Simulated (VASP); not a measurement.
# BaGaNi (BaGaNi in the AlB2 type) (P-6m2) in VASP: notebook

BaGaNi (BaGaNi in the AlB2 type) is run at these levels: PBEsol; tasks: relaxation of cell and atoms.

Program: VASP 6.6.1. These are calculated values, not measurements. Logs are shortened: lines on timing, memory, paths and dates and some standing lists are left out, and cuts for length are marked.

### Step 1. The cell of the first run

Symmetry: P-6m2, No. 187, hexagonal system. Conventional cell: a = 4.689 Å, b = 4.689 Å, c = 4.924 Å, α = 90.00°, β = 90.00°, γ = 120.00°. Within 5.0 Å of Ba (site symmetry -6m2) lie 6 Ga at 3.66 Å and 6 Ni at 3.66 Å and 8 Ba at 4.69 to 4.92 Å. Ga (site symmetry -6m2) has 3 Ni at 2.71 Å and 6 Ba at 3.66 Å within 3.7 Å. Ni (site symmetry -6m2) has 3 Ga at 2.71 Å and 6 Ba at 3.66 Å within 3.7 Å.

### Step 2. Relaxation of cell and atoms, PBEsol

File INCAR:

```
SYSTEM = BaGaNi
ALGO     = Fast           ! electronic algorithm
EDIFF    = 1E-6           ! SCF threshold, eV
EDIFFG   = -0.05          ! ionic threshold
ENCUT    = 600            ! plane-wave cutoff, eV
GGA      = PS             ! functional
IBRION   = 2              ! ionic algorithm
ISIF     = 3              ! what is computed and relaxed
ISMEAR   = 0              ! smearing method
LASPH    = .True.         ! aspherical terms in the spheres
LCHARG   = .False.        ! write CHGCAR
LREAL    = .False.        ! projectors in reciprocal space
LWAVE    = .False.        ! write WAVECAR
NELM     = 80             ! most SCF steps
NSW      = 100            ! ionic steps
PREC     = Accurate       ! precision mode
SIGMA    = 0.1            ! smearing width, eV
```

File KPOINTS:

```
k-points
0
Gamma
  6 6 4
  0 0 0
```

File POSCAR:

```
BaGaNi
1.0
    4.6891500000      0.0000000000      0.0000000000
   -2.3445700000      4.0609200000      0.0000000000
    0.0000000000      0.0000000000      4.9236100000
Ba Ga Ni
1 1 1
Direct
    0.0000000000      0.0000000000      0.0000000000
    0.3333333300      0.6666666700      0.5000000000
    0.6666666700      0.3333333300      0.5000000000
```

Potentials or basis: VASP PAW PBE potentials, release 64 (Ba_sv, Ga_d, Ni).

On the command line:

```console
cat potpaw_PBE.64/Ba_sv/POTCAR potpaw_PBE.64/Ga_d/POTCAR potpaw_PBE.64/Ni/POTCAR > POTCAR
mpirun -np 1 vasp_std > vasp.out
```

OUTCAR:

```text
SYSTEM = BaGaNi
   EDIFF = 1E-6
   EDIFFG = -0.05
   ENCUT = 600
   GGA = PS
   IBRION = 2
   ISIF = 3
   ISMEAR = 0
   LASPH = .True.
   LREAL = .False.
   NELM = 80
   NSW = 100
   PREC = Accurate

 ion  position               nearest neighbor table
   1  0.000  0.000  0.000-   2 3.66   2 3.66   3 3.66   3 3.66   2 3.66   3 3.66   2 3.66   3 3.66
                             3 3.66   3 3.66   2 3.66   2 3.66
   2  0.333  0.667  0.500-   3 2.71   3 2.71   3 2.71   1 3.66   1 3.66   1 3.66   1 3.66   1 3.66
                             1 3.66
   3  0.667  0.333  0.500-   2 2.71   2 2.71   2 2.71   1 3.66   1 3.66   1 3.66   1 3.66   1 3.66
                             1 3.66

  LATTYP: Found a hexagonal cell.
 ALAT       =     4.6891500000
 C/A-ratio  =     1.0500005331

  Lattice vectors:

 A1 = (   4.6891500000,   0.0000000000,   0.0000000000)
 A2 = (  -2.3445700000,   4.0609200000,   0.0000000000)
 A3 = (   0.0000000000,   0.0000000000,   4.9236100000)

Analysis of symmetry for initial positions (statically):
=====================================================================
 Subroutine PRICEL returns:
 Original cell was already a primitive cell.

 Routine SETGRP: Setting up the symmetry group for a
 hexagonal supercell.

 Subroutine GETGRP returns: Found 12 space group operations
 (whereof 12 operations were pure point group operations)
 out of a pool of 24 trial point group operations.

The static configuration has the point symmetry D_3h.

Analysis of symmetry for dynamics (positions and initial velocities):
=====================================================================
 Subroutine PRICEL returns:
 Original cell was already a primitive cell.

 Routine SETGRP: Setting up the symmetry group for a
 hexagonal supercell.

 Subroutine GETGRP returns: Found 12 space group operations
 (whereof 12 operations were pure point group operations)
 out of a pool of 24 trial point group operations.

The dynamic configuration has the point symmetry D_3h.

 Subroutine INISYM returns: Found 12 space group operations
 (whereof 12 operations are pure point group operations),
 and found     1 'primitive' translations

----------------------------------------------------------------------------------------

                                     Primitive cell

  volume of cell :      93.7567

  direct lattice vectors                    reciprocal lattice vectors
     4.689150000  0.000000000  0.000000000     0.213258266  0.123124547  0.000000000
    -2.344570000  4.060920000  0.000000000     0.000000000  0.246249618  0.000000000
     0.000000000  0.000000000  4.923610000     0.000000000  0.000000000  0.203103008

  length of vectors
     4.689150000  4.689144883  4.923610000     0.246249350  0.246249618  0.203103008

  position of ions in fractional coordinates (direct lattice)
     0.000000000  0.000000000  0.000000000
     0.333333330  0.666666670  0.500000000
     0.666666670  0.333333330  0.500000000

  ion indices of the primitive-cell ions
   primitive index   ion index
                 1           1
                 2           2
                 3           3

----------------------------------------------------------------------------------------

 KPOINTS: k-points

Automatic generation of k-mesh.
 Grid dimensions read from file:
 generate k-points for:    6    6    4

 Generating k-lattice:

  Cartesian coordinates                     Fractional coordinates (reciprocal lattice)
     0.035543044  0.020520758  0.000000000     0.166666667  0.000000000  0.000000000
     0.000000000  0.041041603  0.000000000     0.000000000  0.166666667  0.000000000
     0.000000000  0.000000000  0.050775752     0.000000000  0.000000000  0.250000000

  Length of vectors
     0.041041558  0.041041603  0.050775752

  Shift w.r.t. Gamma in fractional coordinates (k-lattice)
     0.000000000  0.000000000  0.000000000

 Subroutine IBZKPT returns following result:
 ===========================================

 Found     21 irreducible k-points:

 Following reciprocal coordinates:
            Coordinates               Weight
  0.000000  0.000000  0.000000      1.000000
  0.166667  0.000000  0.000000      6.000000
  0.333333 -0.000000  0.000000      6.000000
  0.500000  0.000000  0.000000      3.000000
  0.166667  0.166667  0.000000      6.000000
  0.333333  0.166667  0.000000     12.000000
[... 13 lines left out ...]
  0.333333  0.166667  0.500000     12.000000
  0.333333  0.333333  0.500000      2.000000
   k-points           NKPTS =     21   k-points in BZ     NKDIM =     21   number of bands    NBANDS=     20
   number of dos      NEDOS =    301   number of ions     NIONS =      3
   total plane-waves  NPLWV =  64000
   dimension x,y,z NGX =    40 NGY =   40 NGZ =   40
   dimension x,y,z NGXF=    80 NGYF=   80 NGZF=   80
   ions per type =               1   1   1
   NGX,Y,Z   is equivalent  to a cutoff of  14.18, 14.18, 13.51 a.u.
   NGXF,Y,Z  is equivalent  to a cutoff of  28.36, 28.36, 27.01 a.u.
 SYSTEM =  BaGaNi
   PREC   = accura    normal or accurate (medium, high low for compatibility)
   ISTART =      0    job   : 0-new  1-cont  2-samecut
   ICHARG =      2    charge: 1-file 2-atom 10-const
   ISPIN  =      1    spin polarized calculation?
   LNONCOLLINEAR =      F non collinear calculations
   LSORBIT =      F    spin-orbit coupling
   LASPH  =      T    aspherical Exc in radial PAW
   ENCUT  =  600.0 eV  44.10 Ry    6.64 a.u.   9.37  9.37  9.83*2*pi/ulx,y,z
   NELM   =     80;   NELMIN=  2; NELMDL= -5     # of ELM steps
   EDIFF  = 0.1E-05   stopping-criterion for ELM
   LREAL  =      F    real-space projection
   EDIFFG = -.5E-01   stopping-criterion for IOM
   NSW    =    100    number of steps for IOM
   IBRION =      2    ionic relax: 0-MD 1-quasi-New 2-CG
   NFREE  =      1    steps in history (QN), initial steepest desc. (CG)
   ISIF   =      3    stress and relaxation
   ISYM   =      2    0-nonsym 1-usesym 2-fastsym
   POTIM  = 0.5000    time-step for ionic-motion
   TEBEG  =    0.0;   TEEND  =   0.0 temperature during run
   PSTRESS=    0.0 pullay stress
   NELECT =      33.0000    total number of electrons
   NUPDOWN=      -1.0000    fix difference up-down
   EMIN   =  10.00;   EMAX   =-10.00  energy-range for DOS
   EFERMI =   0.00;   METHOD = LEGACY
   ISMEAR =     0;   SIGMA  =   0.10  broadening in eV -4-tet -1-fermi 0-gaus
   EFERMI_NEDOS =   21; number of points for ismear=-14 and -15
   IALGO  =     68    algorithm
   IMIX   =      4    mixing-type and parameters
     AMIX     =   0.40;   BMIX     =  1.00
     AMIX_MAG =   1.60;   BMIX_MAG =  1.00
  volume/ion in A,a.u.               =      31.25       210.90
  Fermi-wavevector in a.u.,A,eV,Ry     =   1.155878  2.184293 18.178124  1.336054
  Thomas-Fermi vector in A             =   2.292503
   LORBIT       =      0    0 simple, 1 ext, 2 COOP (PROOUT), +10 PAW based schemes
   GGA     = PS    functional components
   LHFCALC =     F    Hartree Fock is set to
   AEXX    =    0.0000 exact exchange contribution
   IVDW    =     0    specifies the selected vdW correction
   LEPSILON=     F    determine dielectric tensor
   LRPA    =     F    only Hartree local field effects (RPA)
 conjugate gradient relaxation of ions
 non-spin polarized calculation
 RMM-DIIS sequential band-by-band and
 Gauss-broadening in eV      SIGMA  =   0.10
  energy-cutoff  :      600.00
  volume of cell :       93.76
 maximum number of plane-waves:      3188
 NGX is ok and might be reduce to    40
   NGX = 19   NGY = 19   NGZ = 19

--------------------------------------- Ionic step        1  -------------------------------------------

 number of electron      32.9999988 magnetization

 Free energy of the ion-electron system (eV)
  ---------------------------------------------------
  ext. energy  EPLUGINS =         0.00000000
  ---------------------------------------------------
  free energy    TOTEN  =       -11.56577551 eV

  energy without entropy =      -11.55065939  energy(sigma->0) =      -11.55821745

------------------------ aborting loop because EDIFF is reached ----------------------------------------

  FORCE on cell =-STRESS in cart. coord.  units (eV):
  Direction    XX          YY          ZZ          XY          YZ          ZX
  --------------------------------------------------------------------------------------
  -------------------------------------------------------------------------------------
  Total       -5.3441673     -5.3441593     -3.0746285     -0.0000066     -0.0000000     -0.0000000
  in kB      -91.3247355    -91.3245995    -52.5413252     -0.0001124     -0.0000000     -0.0000000
  external PRESSURE =     -78.3968867 kB  Pullay stress =       0.0000000 kB
[... 24 lines left out ...]
--------------------------------------- Ionic step        2  -------------------------------------------

 number of electron      32.9999985 magnetization

------------------------ aborting loop EDIFF was not reached (unconverged)  ----------------------------

  FORCE on cell =-STRESS in cart. coord.  units (eV):
  Direction    XX          YY          ZZ          XY          YZ          ZX
  --------------------------------------------------------------------------------------
  -------------------------------------------------------------------------------------
  Total        5.3452108      5.3452043      4.9977383      0.0000053      0.0000000      0.0000000
  in kB      115.0123435    115.0122045    107.5358153      0.0001150      0.0000000      0.0000000
  external PRESSURE =     112.5201211 kB  Pullay stress =       0.0000000 kB
[... 515 lines left out ...]
     19       8.1590      0.00000
     20      31.1390      0.00000

------------------------ aborting loop EDIFF was not reached (unconverged)  ----------------------------

  FORCE on cell =-STRESS in cart. coord.  units (eV):
  Direction    XX          YY          ZZ          XY          YZ          ZX
  --------------------------------------------------------------------------------------
  -------------------------------------------------------------------------------------
  Total       -4.4690339     -4.4690278     -3.3392469     -0.0000050      0.0000000     -0.0000000
  in kB      -85.0772400    -85.0771243    -63.5694246     -0.0000958      0.0000000     -0.0000000
  external PRESSURE =     -77.9079297 kB  Pullay stress =       0.0000000 kB
[... 511 lines left out ...]
     19       4.9079      0.00000
     20       9.1014      0.00000

[... ionic steps 4 to 10 ...]

--------------------------------------- Ionic step       11  -------------------------------------------

 number of electron      33.0000006 magnetization

------------------------ aborting loop because EDIFF is reached ----------------------------------------
[... 69 lines left out ...]
--------------------------------------- Ionic step       13  -------------------------------------------

 number of electron      33.0000003 magnetization

 Free energy of the ion-electron system (eV)
  ---------------------------------------------------
  ext. energy  EPLUGINS =         0.00000000
  ---------------------------------------------------
  free energy    TOTEN  =       -12.28079656 eV

  energy without entropy =      -12.26806099  energy(sigma->0) =      -12.27442877

 E-fermi :   4.1444     XC(G=0): -10.1521

 val. band max:        4.0966473479   @ k =   0.3333   0.1667   0.0000
 cond. band min:       4.1556273748   @ k =   0.3333   0.1667   0.5000
 fundamental gap:      0.0589800269
 Fermi energy:         4.1443659616
[... 511 lines left out ...]
  FREE ENERGIE OF THE ION-ELECTRON SYSTEM (eV)
  ---------------------------------------------------
  free  energy   TOTEN  =       -12.2807965609 eV

  energy  without entropy=      -12.2680609859  energy(sigma->0) =      -12.27442877

 reached required accuracy - stopping structural energy minimisation
```

Run time: 30 min. Hardware: 1 thread of Intel Xeon 6975P-C (Granite Rapids), shared host; peak memory 0.31 GiB.

Results:

| Quantity | Value |
| --- | --- |
| Free energy | -12.2808 eV |
| Relaxed volume | 24.19 Å³/atom |
| Relaxed cell | a = 4.208 Å, b = 4.208 Å, c = 4.731 Å, α = 90.00°, β = 90.00°, γ = 120.00° |
| Space group after relaxing (to 0.1 Å) | P-6m2 (No. 187) |
| Pressure after relaxing | 0.0 GPa |
| Band gap on the k mesh | zero (an odd number of electrons rules out a gap without spin polarisation) |

Final structure:
```
Ba Ga Ni
1.0
     4.20815    0.00000    0.00000
    -2.10407    3.64437    0.00000
     0.00000    0.00000    4.73137
Ba Ga Ni
1 1 1
Direct
  0.00000 0.00000 0.00000
  0.33333 0.66667 0.50000
  0.66667 0.33333 0.50000
```

Levels at points of the mesh, in eV from the Fermi level:
| k point | band 13 | band 14 | band 15 | band 16 | band 17 | band 18 | band 19 | band 20 |
| --- | --- | --- | --- | --- | --- | --- | --- | --- |
| (0.00, 0.00, 0.00) | -1.85 | -1.32 | -1.32 | 0.83 | 0.88 | 1.39 | 1.39 | 3.88 |
| (0.50, 0.00, 0.00) | -1.56 | -1.47 | -1.42 | -1.26 | 0.23 | 1.06 | 1.23 | 4.26 |
| (0.00, 0.00, 0.50) | -2.12 | -1.38 | -1.38 | -1.14 | 2.86 | 2.86 | 3.28 | 3.28 |
| (0.50, 0.00, 0.50) | -1.47 | -1.34 | -1.26 | -1.13 | -0.20 | -0.13 | 1.37 | 4.87 |

Caveat: the volume moved by over 15 % at a fixed basis, so the end points are rough; the PAW data sets were made with another functional, which shifts forces and pressure a little; spin-orbit coupling is left out, which moves the levels of the heavy elements. Spin polarisation is off, so any magnetic state and its effect on volume and gap are missing.

### Step 3. Relaxation of cell and atoms, PBEsol

This run uses another cell than the first one, of 23.84 Å³/atom.

File INCAR:

```
  PREC = Accurate
  ENCUT = 600
  EDIFF = 1E-6
  ISMEAR = 0
  SIGMA = 0.1
  LREAL = F
  LASPH = T
  NELM = 60
  ALGO = Fast
  ISIF = 3
  LWAVE = F
  LCHARG = F
  GGA = PS
  IBRION = 2
  NSW = 100
  EDIFFG = -0.005
```

File KPOINTS:

```
Automatic mesh
0
Gamma
  9 9 6
```

File POSCAR:

```
BaGaNi
1.0
    4.1963330682     -0.0000025834      0.0000000000
   -2.0981642968      3.6341323315      0.0000000000
    0.0000000000      0.0000000000      4.6905525898
Ba Ga Ni
1 1 1
Direct
    0.0000000000      0.0000000000      0.0000000000
    0.3333333333      0.6666666667      0.5000000000
    0.6666666667      0.3333333333      0.5000000000
```

Potentials or basis: VASP PAW PBE potentials, release 64 (Ba_sv, Ga_d, Ni).

On the command line:

```console
cat potpaw_PBE.64/Ba_sv/POTCAR potpaw_PBE.64/Ga_d/POTCAR potpaw_PBE.64/Ni/POTCAR > POTCAR
mpirun -np 1 vasp_std > vasp.out
```

It took 10 min on 1 thread of Intel Xeon 6975P-C (Granite Rapids), shared host; peak memory 0.3 GiB.

Results (log left out):

```yaml
Free_energy: -12.2628 eV
Relaxed_volume: 24.35 Å³/atom
Relaxed_cell: a = 4.184 Å, b = 4.184 Å, c = 4.818 Å, α = 90.00°, β = 90.00°, γ = 120.00°
Space_group_after_relaxing_to_0.1_Å: P-6m2 (No. 187)
Energy_gained_by_relaxing: 3.0 meV/atom
Ionic_steps: 7
Pressure_after_relaxing: 0.0 GPa
Band_gap_on_the_k_mesh: zero (an odd number of electrons rules out a gap without spin polarisation)
```

The path:
| step | energy change (eV) | largest force (eV/Å) | pressure (GPa) | volume (Å³) |
| --- | --- | --- | --- | --- |
| 1 | 0.0000 | 0.0000 | 0.78 | 71.53 |
| 2 | -0.0059 | 0.0000 | -0.01 | 72.74 |
| 3 | -0.0064 | 0.0000 | -0.27 | 73.04 |
| 4 | -0.0084 | 0.0000 | 0.01 | 72.94 |
| 5 | -0.0089 | 0.0000 | 0.17 | 72.83 |
| 6 | -0.0089 | 0.0000 | 0.11 | 72.84 |
| 7 | -0.0091 | 0.0000 | 0.01 | 73.04 |

Final structure:
```xyz
3
Lattice="4.1838 0.0000 0.0000 -2.0919 3.6233 0.0000 0.0000 0.0000 4.8183" Properties=species:S:1:pos:R:3 pbc="T T T"
Ba    4.1838    0.0000    0.0000
Ga    0.0000    2.4155    2.4092
Ni    2.0919    1.2078    2.4092
```

Levels at points of the mesh, in eV from the Fermi level:
| k point | band 14 | band 15 | band 16 | band 17 | band 18 | band 19 |
| --- | --- | --- | --- | --- | --- | --- |
| (0.00, 0.00, 0.00) | -1.38 | -1.38 | 0.65 | 0.77 | 1.43 | 1.43 |
| (0.00, 0.00, 0.50) | -1.44 | -1.44 | -1.21 | 2.80 | 2.80 | 3.12 |

Caveat: the PAW data sets were made with another functional, which shifts forces and pressure a little; spin-orbit coupling is left out, which moves the levels of the heavy elements. Spin polarisation is off, so any magnetic state and its effect on volume and gap are missing.
